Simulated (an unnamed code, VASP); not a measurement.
# SnTe (honeycomb SnTe, 2 layers) in two plane-wave programs

Aim: how closely do two programs agree when they are given the same cell, functional and k mesh? The cell is taken from a series of runs on this material, whose earlier steps may have relaxed, scaled, displaced or heated it; both programs get it as it stands.

Method: plane waves, with VASP 6.6.1 beside it; PBE and PBE, spin-orbit coupling, in the unnamed code.

### Step 1. Starting point

The cell holds 4 atoms: 2 Te and 2 Sn. Cell: a = 4.180 Å, b = 4.180 Å, c = 24.530 Å, α = 90.0°, β = 90.0°, γ = 120.0°. Vacuum lies along c.

### Step 2. VASP: single point, PBE

With cell and atoms fixed, the geometry can't cause a difference; cores, projectors, grids and the points listed under the comparison can.

Lines of VASP's logs that name or quote its potential files are left out.

File INCAR:

```
SYSTEM = SnTe
PREC = Accurate
ENCUT = 400
EDIFF = 1E-06
NELM = 120
ISMEAR = -1
SIGMA = 0.05
LREAL = .FALSE.
ALGO = Normal
GGA = PE
NBANDS = 26
LORBIT = 11
LWAVE = .FALSE.
LCHARG = .FALSE.
ISIF = 2
LDIPOL = .TRUE.
IDIPOL = 3
DIPOL = 0.5 0.5 0.5
LVHAR = .TRUE.
LASPH = .TRUE.
GGA_COMPAT = .FALSE.
EFERMI = MIDGAP
NELMDL = -8
KPAR = 2
```

File POSCAR:

```
SnTe
1.0
    4.1800000000      0.0000000000      0.0000000000
   -2.0900000000      3.6199861878      0.0000000000
    0.0000000000      0.0000000000     24.5300000000
Te Sn
2 2
Direct
    0.6666666667      0.3333333333      0.3730672876
    0.0000000000      0.0000000000      0.5583808867
    0.3333333333      0.6666666667      0.4414641533
    0.6666666667      0.3333333333      0.6270876724
```

File KPOINTS:

```
Automatic mesh
0
Gamma
12 12 1
0 0 0
```

PAW data sets: Te and Sn_d (PBE family, release 64).

Run with:

```console
> mpirun -np 2 vasp_std
```

Numbers of over 12 decimals in the logs are rounded to 6 here.

The program printed:

```text
[banner, memory and clock lines left out]
running    2 mpi-ranks, on    1 nodes
 distrk:  each k-point on    1 cores,    2 groups
 distr:  one band on    1 cores,    1 groups

 POSCAR found type information on POSCAR TeSn
 POSCAR found :  2 types and       4 ions
 LDA part: xc-table for (Slater+PW92), standard interpolation
 POSCAR, INCAR and KPOINTS ok, starting setup
 FFT: planning ... GRIDC
 FFT: planning ... GRID_SOFT
 FFT: planning ... GRID
 WAVECAR not read
 entering main loop
       N       E                     dE             d eps       ncg     rms          rms(c)
DAV:   1     0.265705531947E+03    0.26571E+03   -0.15866E+04  1156   0.109E+03
DAV:   2     0.100567503876E+02   -0.25565E+03   -0.25270E+03  1194   0.266E+02
DAV:   3    -0.138683810591E+02   -0.23925E+02   -0.23744E+02  1210   0.104E+02
DAV:   4    -0.148142335709E+02   -0.94585E+00   -0.94519E+00  1320   0.230E+01
DAV:   5    -0.148370303670E+02   -0.22797E-01   -0.22795E-01  1400   0.360E+00
DAV:   6    -0.148377900410E+02   -0.75967E-03   -0.75967E-03  1502   0.520E-01
DAV:   7    -0.148378076951E+02   -0.17654E-04   -0.17654E-04  1520   0.825E-02
DAV:   8    -0.148378082523E+02   -0.55714E-06   -0.55715E-06  1316   0.133E-02    0.661E+00
DAV:   9    -0.146754754724E+02    0.16233E+00   -0.17844E+00  1290   0.631E+00    0.492E+00
DAV:  10    -0.147108541313E+02   -0.35379E-01   -0.15116E+00  1246   0.411E+00    0.120E+00
DAV:  11    -0.146389282567E+02    0.71926E-01   -0.48758E-01  1210   0.315E+00    0.298E-01
DAV:  12    -0.146422780371E+02   -0.33498E-02   -0.48001E-02  1178   0.930E-01    0.253E-01
DAV:  13    -0.146420689679E+02    0.20907E-03   -0.34483E-03  1138   0.289E-01    0.154E-01
DAV:  14    -0.146420580044E+02    0.10964E-04   -0.13719E-03  1338   0.147E-01    0.122E-01
DAV:  15    -0.146420150794E+02    0.42925E-04   -0.71755E-04  1198   0.117E-01    0.449E-02
DAV:  16    -0.146420326562E+02   -0.17577E-04   -0.24306E-04  1156   0.575E-02    0.507E-02
DAV:  17    -0.146420669015E+02   -0.34245E-04   -0.32733E-05  1190   0.269E-02    0.245E-02
DAV:  18    -0.146421081833E+02   -0.41282E-04   -0.64397E-06   904   0.126E-02    0.125E-02
DAV:  19    -0.146421552987E+02   -0.47115E-04   -0.98692E-06   896   0.163E-02    0.146E-02
DAV:  20    -0.146422087988E+02   -0.53500E-04   -0.75236E-06   982   0.121E-02    0.102E-02
DAV:  21    -0.146422233317E+02   -0.14533E-04   -0.10194E-06   932   0.454E-03    0.801E-03
DAV:  22    -0.146422309620E+02   -0.76303E-05   -0.74338E-07   838   0.428E-03    0.297E-03
DAV:  23    -0.146422398642E+02   -0.89022E-05   -0.14043E-06   778   0.316E-03    0.229E-03
DAV:  24    -0.146422401788E+02   -0.31459E-06   -0.49164E-08   796   0.100E-03
   1 F= -.14642240E+02 E0= -.14641962E+02  d E =-.555617E-03
```

From OUTCAR (step 2):

```text
ion  position               nearest neighbor table
   1  0.667  0.333  0.373-   3 2.94   3 2.94   3 2.94
   2  0.000  0.000  0.558-   4 2.94   4 2.94   4 2.94
   3  0.333  0.667  0.441-   1 2.94   1 2.94   1 2.94
   4  0.667  0.333  0.627-   2 2.94   2 2.94   2 2.94

  LATTYP: Found a hexagonal cell.
 ALAT       =     4.1800000000
 C/A-ratio  =     5.8684210526

 Subroutine GETGRP returns: Found  6 space group operations
 (whereof  6 operations were pure point group operations)

The static configuration has the point symmetry C_3v.

 Found     19 irreducible k-points:

   k-points           NKPTS =     19   k-points in BZ     NKDIM =     19   number of bands    NBANDS=     26

   dimension x,y,z NGX =    28 NGY =   28 NGZ =  160
   dimension x,y,z NGXF=    56 NGYF=   56 NGZF=  320

   ENCUT  =  400.0 eV  29.40 Ry    5.42 a.u.   6.82  6.82 40.00*2*pi/ulx,y,z

   NELECT =      40.0000    total number of electrons

 k-points in reciprocal lattice and weights: Automatic mesh
   0.00000000  0.00000000  0.00000000       0.007
   0.08333333  0.00000000  0.00000000       0.042
   0.16666667 -0.00000000  0.00000000       0.042
   0.25000000 -0.00000000  0.00000000       0.042
   0.33333333  0.00000000  0.00000000       0.042
   0.41666667  0.00000000  0.00000000       0.042
   0.50000000 -0.00000000  0.00000000       0.021
   0.08333333  0.08333333  0.00000000       0.042
   0.16666667  0.08333333  0.00000000       0.083
[...]
0.33333333  0.25000000  0.00000000       0.083
   0.33333333  0.33333333  0.00000000       0.014

 dipolmoment           0.000000      0.000000     -0.090096 electrons x Angstroem

 average (electrostatic) potential at core
       1 -94.7638       2 -95.4456       3-107.5113       4-108.0627

 E-fermi :  -0.3567

 k-point     1 :       0.0000    0.0000    0.0000
  band No.  band energies     occupation
    ...
     16      -1.9650      2.00000
     17      -1.9650      2.00000
     18      -1.2917      2.00000
     19      -1.2917      2.00000
     20      -0.7894      1.99965
     21       0.2435      0.00001
     22       1.6329      0.00000
     23       1.7282      0.00000
     24       1.7282      0.00000
     25       2.4580      0.00000
    ...

 k-point     2 :       0.0833    0.0000    0.0000
  band No.  band energies     occupation
    ...
     16      -2.2536      2.00000
     17      -2.0808      2.00000
     18      -1.8537      2.00000
     19      -1.4003      2.00000
     20      -0.6164      1.98897
     21       0.5479      0.00000
     22       1.4524      0.00000
     23       1.8222      0.00000
     24       1.9932      0.00000
     25       2.3396      0.00000
    ...

 k-point     3 :       0.1667   -0.0000    0.0000
  band No.  band energies     occupation
    ...
     16      -2.7191      2.00000
     17      -2.3585      2.00000
     18      -2.2554      2.00000
     19      -1.6640      2.00000
     20      -0.7664      1.99945
     21       0.5594      0.00000
     22       1.3572      0.00000
     23       1.9833      0.00000
     24       2.0650      0.00000
     25       2.6795      0.00000
    ...

  Total        1.1984611      1.1984611      0.2550230      0.0000000      0.0000000      0.0000000
  in kB        5.1731345      5.1731345      1.1008020      0.0000000      0.0000000      0.0000000
  external PRESSURE =       3.8156903 kB  Pullay stress =       0.0000000 kB

  energy-cutoff  :      400.00
  volume of cell :      371.18
      direct lattice vectors                 reciprocal lattice vectors
     4.180000000  0.000000000  0.000000000     0.239234450  0.138122074  0.000000000
    -2.090000000  3.619986188  0.000000000     0.000000000  0.276244148  0.000000000
     0.000000000  0.000000000 24.530000000     0.000000000  0.000000000  0.040766408

 POSITION                                       TOTAL-FORCE (eV/Angst)
 -----------------------------------------------------------------------------------
      2.09000      1.20666      9.15134        -0.000000      0.000000     -0.002755
      0.00000      0.00000     13.69708        -0.000000     -0.000000     -0.047375
     -0.00000      2.41332     10.82912        -0.000000      0.000000     -0.043527
      2.09000      1.20666     15.38246         0.000000      0.000000      0.093657
 -----------------------------------------------------------------------------------
    total drift:                                0.000000     -0.000000     -0.000348

  FREE ENERGIE OF THE ION-ELECTRON SYSTEM (eV)
  ---------------------------------------------------
  free  energy   TOTEN  =       -14.6422401788 eV

  energy  without entropy=      -14.6416845618  energy(sigma->0) =      -14.64196237

 vacuum level on the upper side and lower side of the slab         3.195         4.274

 total charge
# of ion       s       p       d       tot
------------------------------------------
    1        1.390   1.962   0.023   3.375
    2        1.394   1.945   0.030   3.369
    3        1.324   0.851   9.972  12.147
    4        1.319   0.860   9.965  12.144
--------------------------------------------------
tot          5.427   5.618  19.990  31.034

[... 3 further parts left out ...]
```

### Step 3. The unnamed code: single point, PBE

The unnamed code runs on its default PAW (the set named soft_2) files.

The same cell, functional, mesh and smearing now go to the unnamed code, which takes its cutoff from its data sets.

File input.yaml:

```yaml
crystal:
  lattice:
    - [4.18, 0.0, 0.0]
    - [-2.09, 3.6199861878, 0.0]
    - [0.0, 0.0, 24.53]
  atoms:
    - { symbol: Te, position: [0.6666666667, 0.3333333333, 0.3730672876] }
    - { symbol: Sn, position: [0.3333333333, 0.6666666667, 0.4414641533] }
    - { symbol: Te, position: [0.0, 0.0, 0.5583808867] }
    - { symbol: Sn, position: [0.6666666667, 0.3333333333, 0.6270876724] }
kpoints:
  mp_grid: { grid: [12, 12, 1] }
  band_path:
    path: [[0, 0, 0], [0.5, 0, 0], [0.33333333, 0.33333333, 0], [0, 0, 0]]
    npoints: 24
hamiltonian:
  xc: pbe
scf:
  occupations: { method: fermi_dirac, width: 0.05 }
  convergence: { dr2_threshold: 1.0e-09 }
efield:
  axis: 3
  dipole_correction: true
  ramp_position: 0.97
  ramp_width: 0.06
output:
  fatbands: true
  dos: { projected: true, e_range: [-8, 5] }
  write_potential: true
  write_density: true
  volumetric_format: npy
  elf: true
```

Run with:

```console
> dft run input.yaml --threads 4 --pin off --max-ram 6144MiB --backend cpu --events-out ev --progress --plain --runs-dir out
```

The program printed:

```text
Engine: dft, x86_64-unknown-linux-gnu
Pseudopotentials: kind: paw
Pseudopotential: Te, paw, valence charge 16, recommended cutoff 420 eV (normal), Te.paw
Pseudopotential: Sn, paw, valence charge 14, recommended cutoff 420 eV (normal), Sn.paw
Functional definition: PBE
  parameter kappa = 0.804
  parameter beta = 0.066725
  exchange = pbe_x(kappa = kappa, mu = beta*pi^2/3)
  correlation = pbe_c(beta = beta)
Crystal: 4 atoms, lattice volume = 371.177 Å³
Basis set: ecut = 420 eV, 7131 PW (Γ)
Bands: 36, of which v1, the nominal top of the filled ones, is band 30 counted from 1 (29 counted from 0)
Symmetry: 6 space group operations
Space group: P3m1 (ITA 156), of the structure as read, at distance tolerance 7.2e-5 Å
k-points: 19 of 144 (time reversal used)
Non-local potential: Te, projectors of the file, l = 0: 2, l = 1: 2, l = 2: 2, l = 3: 2
Non-local potential: Sn, projectors of the file, l = 0: 2, l = 1: 2, l = 2: 2, l = 3: 2
PAW form: soft (Blöchl's): semilocal exchange-correlation on the pseudo side does not see the compensation charge
PAW one-centre angular grid: Te, 590 points (default); XC on 64 Gauss nodes
PAW one-centre angular grid: Sn, 590 points (default); XC on 64 Gauss nodes
Initial density: superposition of atomic densities (neutral atoms: chi_scale 0, normalization atom), corrected by the library's trained network
Initial wavefunctions: pseudopotential atomic-orbital guess
Functional: x = pbe(κ = 0.804, μ = 0.219515), c = pbe(β = 0.066725)
SCF iter   1: F=—  HF=-26009.034633 eV  |F-HF|=—  |Δ(HF+E_count)|=         —  Δρ=1.57e-3  dr2=9.11e-2  ethr=1.77e-3  p=0.065 e·Å  D=3.17e-2 V/Å  ΔV_dip=-0.78 eV  dr2_dipole=2.15e-2  V_vac-E_F(+/−)=3.57/4.35 eV  ⟨swp⟩=9.2  Hψ=3310  notcnv=0
efield: sawtooth ramp at fractional position 0.9700 (set: `efield.ramp_position`, or a place that a band, a saddle search or an elastic batch's reference lends), width 0.0600; the density the first Hamiltonian is built on has a dipole p = 0.065 e·Å; the dipole correction subtracts the counter field D = 3.17e-2 V/Å, which shifts the + side's vacuum level by -0.78 eV against the − side's; the planar-averaged density in the ramp window peaks in size at 5.9e-6 e/Å³
preconditioner: auto → Resta (q_TF=auto, 2.014 Å⁻¹)  ε∞=2.3  [insulator: Δε(μ)=0.638 eV  Ē_g=7.470 eV  σ=0.050 eV  W_gap=1.00  n_scr=56 (ndim 8)  ℏωp=8.6 eV  f_vac=0.596  D(μ)=0.01/eV (n_scr^D=0)  ε∞_Penn≈2.3  vacuum switching on, ρ_ref=4.0e-3 e/Å³]
SCF iter   2: F=—  HF=-26009.041456 eV  |F-HF|=—  |Δ(HF+E_count)|=   6.82e-3  Δρ=1.94e-3  dr2=2.16e-1  ethr=1.52e-4  p=0.131 e·Å  D=6.38e-2 V/Å  ΔV_dip=-1.56 eV  dr2_dipole=9.83e-2  V_vac-E_F(+/−)=3.29/4.85 eV  ⟨swp⟩=3.5  Hψ=1131  notcnv=0  defer=15
SCF iter   3: F=—  HF=-26009.022584 eV  |F-HF|=—  |Δ(HF+E_count)|=   1.89e-2  Δρ=6.70e-4  dr2=2.15e-2  ethr=1.52e-4  p=0.074 e·Å  D=3.62e-2 V/Å  ΔV_dip=-0.89 eV  dr2_dipole=9.70e-3  V_vac-E_F(+/−)=3.61/4.50 eV  ⟨swp⟩=3.4  Hψ=968  notcnv=0  defer=15
SCF iter   4: F=—  HF=-26009.020915 eV  |F-HF|=—  |Δ(HF+E_count)|=   1.67e-3  Δρ=3.46e-4  dr2=1.87e-3  ethr=3.59e-5  p=0.088 e·Å  D=4.29e-2 V/Å  ΔV_dip=-1.05 eV  dr2_dipole=1.16e-4  V_vac-E_F(+/−)=3.52/4.58 eV  ⟨swp⟩=1.1  Hψ=837  notcnv=0  defer=15
SCF iter   5: F=—  HF=-26009.021053 eV  |F-HF|=—  |Δ(HF+E_count)|=   1.38e-4  Δρ=1.84e-4  dr2=2.04e-4  ethr=3.11e-6  p=0.090 e·Å  D=4.39e-2 V/Å  ΔV_dip=-1.08 eV  dr2_dipole=3.83e-7  V_vac-E_F(+/−)=3.54/4.61 eV  ⟨swp⟩=1.9  Hψ=745  notcnv=0  defer=15
SCF iter   6: F=—  HF=-26009.021158 eV  |F-HF|=—  |Δ(HF+E_count)|=   1.05e-4  Δρ=6.67e-5  dr2=2.89e-5  ethr=3.40e-7  p=0.091 e·Å  D=4.42e-2 V/Å  ΔV_dip=-1.09 eV  dr2_dipole=4.16e-6  V_vac-E_F(+/−)=3.54/4.62 eV  ⟨swp⟩=2.0  Hψ=819  notcnv=0  defer=15
SCF iter   7: F=—  HF=-26009.021176 eV  |F-HF|=—  |Δ(HF+E_count)|=   1.77e-5  Δρ=1.48e-5  dr2=1.42e-6  ethr=4.81e-8  p=0.090 e·Å  D=4.41e-2 V/Å  ΔV_dip=-1.08 eV  dr2_dipole=1.10e-7  V_vac-E_F(+/−)=3.54/4.63 eV  ⟨swp⟩=2.0  Hψ=864  notcnv=0  defer=15
SCF iter   8: F=—  HF=-26009.021087 eV  |F-HF|=—  |Δ(HF+E_count)|=   8.84e-5  Δρ=4.45e-6  dr2=8.68e-8  ethr=2.37e-9  p=0.090 e·Å  D=4.41e-2 V/Å  ΔV_dip=-1.08 eV  dr2_dipole=7.94e-10  V_vac-E_F(+/−)=3.54/4.63 eV  ⟨swp⟩=2.0  Hψ=844  notcnv=0  defer=15
SCF iter   9: F=—  HF=-26009.021087 eV  |F-HF|=—  |Δ(HF+E_count)|=   1.42e-7  Δρ=9.40e-7  dr2=4.73e-9  ethr=1.45e-10  p=0.090 e·Å  D=4.41e-2 V/Å  ΔV_dip=-1.08 eV  dr2_dipole=1.23e-9  V_vac-E_F(+/−)=3.55/4.63 eV  ⟨swp⟩=2.5  Hψ=1037  notcnv=0  defer=15
SCF iter  10: F=-26009.021087 eV  HF=-26009.021087 eV  |F-HF|=2.18e-11  |Δ(HF+E_count)|=   5.47e-9  Δρ=2.70e-7  dr2=5.09e-10  ethr=1.67e-12  p=0.090 e·Å  D=4.41e-2 V/Å  ΔV_dip=-1.08 eV  dr2_dipole=5.93e-11  V_vac-E_F(+/−)=3.55/4.63 eV  ⟨swp⟩=9.3  Hψ=2121  notcnv=0
SCF 1 converged in 10 iterations: F = -26009.021087 eV  dr2 = 5.09e-10
  greatest PAW one-centre occupation: 0.998 electrons in one spin orbital (limit 2), on the Te atom at site 2 (counted from 0), in its partial waves of l = 2
NSCF: frozen V_eff on 73 k-points
efield: sawtooth ramp at fractional position 0.9700 (kept from the solve that this one continues, or follows in the run), width 0.0600; the density the first Hamiltonian is built on has a dipole p = 0.090 e·Å; the dipole correction subtracts the counter field D = 4.41e-2 V/Å, which shifts the + side's vacuum level by -1.08 eV against the − side's; the planar-averaged density in the ramp window peaks in size at 3.8e-6 e/Å³
WARN: The output density's exchange-correlation potential varies sharply where the density is thin. Do not read a vacuum level from v_tot or v_xc, or from such a field of the output density. On a cell that repeats whose density bears no net charge and no dipole along the vacuum's axis use v_es (v_loc + v_h of the components); under efield.dipole_correction with no amplitude use v_es + v_field, which holds any externa [...]
SCF converged after 10 iterations
Free energy (F): -26009.021087 eV
Harris-Foulkes:  -26009.021087 eV  (|F-HF|=2.18e-11)
Internal energy: -26009.020600 eV  (E = F + TS)
E sigma→0 (E₀):  -26009.020844 eV
Entropy (-TS):   -0.000487 eV (-0.122 meV/atom)
Fermi energy:    0.565080 eV
Dipole field:    D = 0.044101 V/Å  (p = 0.090462 e·Å, saw-weighted, corrected)
Work function:   Φ+ = 3.5450 eV   Φ− = 4.6268 eV
Levels:          The Fermi level and band energies are counted from a zero that moves with the ramp; work functions are not
--- Per-component energies (eV) ---
  E_band       = -1248.424619
  E_kinetic    = 731.341327
  E_local      = -42209.047032  (includes V_loc(G=0)·N_el)
  E_nonlocal   = -685.674827
  E_hartree    = 21388.905352
  E_xc         = -1013.299847
  E_vxc        = -399.084487  (∫ρ·V_xc dr)
  E_paw        = -17593.209437  (= ΣΔE_a)
  E_vpaw       = -1463.921753  (= ΣTr[D̂ρ^β])
  E_aug_tail   = -0.000409  (compensation charges beyond the density's cutoff)
  E_efield     = 0.001995  (sawtooth field / dipole correction)
  E_vefield    = 0.152308  (∫n·V_field dr)
  E_ewald      = 13371.962278
  E_smearing   = -0.000487  (= −TS)
  E_closure    = -0.000000  (closes the sum)
  Σ components = -26009.021087   (vs F -26009.021087, Δ=0.00e0)
--- Band table (eV; the first three rows and the last of 19) ---
  k-point 0: bands = [... 26 lower, -1.0359, -0.3613, -0.3613, 0.1290, 1.1940, 2.5762, 2.6583, 2.6583, ... 2 higher]
  k-point 1: bands = [... 26 lower, -1.1515, -0.9204, -0.4696, 0.2985, 1.4920, 2.3881, 2.7511, 2.9309, ... 2 higher]
  k-point 2: bands = [... 26 lower, -1.4287, -1.3402, -0.7327, 0.1467, 1.4953, 2.2864, 2.9092, 3.0042, ... 2 higher]
  k-point 18: bands = [... 26 lower, -2.6521, -2.3395, -1.7173, -1.3977, 1.2480, 1.5922, 2.5895, 3.3210, ... 2 higher]
```

The job ended after 29 s (4 threads of Intel Xeon Platinum 8375C at 2.90GHz (Ice Lake), shared host; peak memory 1 GiB).

In the SCF lines HF is the Harris–Foulkes energy and dr2 the Hartree energy of the density residual, in eV; the loop may stop once dr2 is under the threshold and the program's other checks hold. Hψ counts applications of the Hamiltonian.

### Step 4. Comparison

Known differences besides the potentials themselves: the data sets hold 60 valence electrons in the unnamed code (on its default PAW (the set named soft_2) files) and 40 in VASP; the cutoff is 420 eV in the unnamed code and 400 eV in VASP. Total energies have different zeros and are not compared.

The two programs side by side:

```tsv
quantity	unnamed code	VASP	difference
gap on the k mesh (eV)	0.523	0.508	+0.015
```

A gap on the mesh is an upper bound, since the band edges may lie between its points. Where the cell holds vacuum, a pressure given here is an average over it and none of the material.

[end of part 1 of 2]

[Lines on the potential files, build, host, timing and source positions are cut from VASP's logs without a mark.]

[Logs are printed without paths, hosts, clocks, repeated set-up lines and the standing remarks that a program may print on its own settings, such as how far it seeks lower states.]

[Hosts, paths, dates, database ids (printed as entryN), source tags and the programs' standing remarks are cut or masked in the printed files.]

[VASP runs that did not converge can be left out without a line of their own.]
